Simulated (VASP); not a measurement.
What does LDA (Ceperley-Alder, Perdew-Zunger), VASP's LDA PAW potentials (set 64) (VASP) give for FePt (L1_0)?

```yaml
space_group: P4/mmm (123)
cell: a = b = 2.6561 Å, c = 3.6855 Å, α = β = γ = 90.00°
volume_per_atom: 13.00 Å^3/atom
band gap (over mesh and band path): none (metal, semimetal or under 0.01 eV)
cell_moment: 3.01 μB
band_gap_with_spin_orbit_coupling: none (metallic)
density: 16.03 g/cm³
```
Unless said otherwise, spin-orbit coupling is left out, though it shifts the bands of the heavy elements here.

The compound is FePt in the L1_0 structure. It was relaxed first, which changed the volume by -5 %. Symmetry was kept, so distortions that lower it aren't found.
